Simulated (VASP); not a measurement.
Output of a VASP run:

**OSZICAR**
```
       N       E                     dE             d eps       ncg     rms          rms(c)
DAV:   1     0.330497356320E+03    0.33050E+03   -0.17581E+04  1064   0.227E+03
DAV:   2     0.191447943128E+02   -0.31135E+03   -0.30335E+03  1046   0.405E+02
DAV:   3    -0.122176783558E+02   -0.31362E+02   -0.30187E+02  1182   0.168E+02
DAV:   4    -0.131356414662E+02   -0.91796E+00   -0.91186E+00  1262   0.321E+01
DAV:   5    -0.131519545163E+02   -0.16313E-01   -0.16298E-01  1332   0.325E+00    0.110E+01
DAV:   6    -0.118067732746E+02    0.13452E+01   -0.12134E+01  1258   0.668E+01    0.502E+00
DAV:   7    -0.115636684910E+02    0.24310E+00   -0.22892E+00  1264   0.458E+01    0.415E+00
DAV:   8    -0.115215322619E+02    0.42136E-01   -0.15524E-01  1494   0.103E+01    0.245E+00
DAV:   9    -0.115118781536E+02    0.96541E-02   -0.39601E-02  1616   0.472E+00    0.545E-01
DAV:  10    -0.115097619677E+02    0.21162E-02   -0.15732E-02  1680   0.335E+00    0.168E-01
DAV:  11    -0.115098000679E+02   -0.38100E-04   -0.14107E-03  1554   0.720E-01    0.474E-02
DAV:  12    -0.115097775831E+02    0.22485E-04   -0.14575E-04  1536   0.140E-01    0.159E-02
DAV:  13    -0.115097747793E+02    0.28038E-05   -0.20530E-05  1252   0.718E-02    0.326E-03
DAV:  14    -0.115097742982E+02    0.48108E-06   -0.49742E-07   584   0.115E-02
   1 F= -.11509774E+02 E0= -.11509107E+02  d E =-.200282E-02
```

File OUTCAR:
```
------------------------ aborting loop because EDIFF is reached ----------------------------------------
  FORCE on cell =-STRESS in cart. coord.  units (eV):
  Direction    XX          YY          ZZ          XY          YZ          ZX
  --------------------------------------------------------------------------------------
  Total       -1.8361243     -1.8361243     -1.8361243     -0.0000000     -0.0000000      0.0000000
  in kB      -52.5676228    -52.5676228    -52.5676228     -0.0000000     -0.0000000      0.0000000
  external PRESSURE =     -52.5676228 kB  Pullay stress =       0.0000000 kB
  volume of cell :       55.96
      direct lattice vectors                 reciprocal lattice vectors
     3.825000000  0.000000000  0.000000000     0.261437908  0.000000000  0.000000000
     0.000000000  3.825000000  0.000000000     0.000000000  0.261437908  0.000000000
     0.000000000  0.000000000  3.825000000     0.000000000  0.000000000  0.261437908
  FREE ENERGIE OF THE ION-ELECTRON SYSTEM (eV)
  ---------------------------------------------------
  free  energy   TOTEN  =       -11.5097742982 eV

  energy  without entropy=      -11.5077714734  energy(sigma->0) =      -11.50910669

 total charge

# of ion       s       p       d       tot
------------------------------------------
    1        0.380   0.288   9.301   9.969
    2        0.380   0.288   9.301   9.969
    3        0.380   0.288   9.301   9.969
    4        0.636   0.404   8.664   9.704
--------------------------------------------------
tot          1.778   1.267  36.568  39.613
```
(Selected blocks of OUTCAR.)

File POSCAR:
```
Cu3Au
1
    3.8250000000     0.0000000000     0.0000000000
    0.0000000000     3.8250000000     0.0000000000
    0.0000000000     0.0000000000     3.8250000000
Cu Au
3 1
Direct
  0.0000000000   0.5000000000   0.5000000000
  0.5000000000   0.0000000000   0.5000000000
  0.5000000000   0.5000000000   0.0000000000
  0.0000000000   0.0000000000   0.0000000000
```

**Question.** Write an INCAR and KPOINTS that could have produced this output.

**Answer.** This is not unique; one that fits is the input of the run itself, PBE GGA + U (Dudarev), plane waves, VASP's PBE PAW potentials (set 64).

INCAR:
```
ALGO=Normal
EDIFF=1E-6
ENCUT=400
GGA=PE
ISIF=2
ISMEAR=1
LASPH=.True.
LCHARG=.False.
LDAU=.True.
LDAUJ=0 0
LDAUL=2 -1
LDAUPRINT=1
LDAUTYPE=2
LDAUU=3.0 0
LMAXMIX=6
LORBIT=10
LREAL=.False.
LWAVE=.False.
NELM=100
PREC=Accurate
SIGMA=0.1
SYSTEM=Cu3Au
```

File KPOINTS:
```
Automatic mesh
0
Gamma
7 7 7
0 0 0
```

POTCAR, in this order: Cu Au (PBE.64 set). Program: vasp_std.

The compound is Cu3Au in the L1_2 structure. The cell was not relaxed at this level. The run is one of a series of settings (LDAU = .TRUE., LDAUJ = 0 0, LDAUL = 2 -1, LDAUTYPE = 2, LDAUU = 3.0 0 against the base run), some of them coarse on purpose.
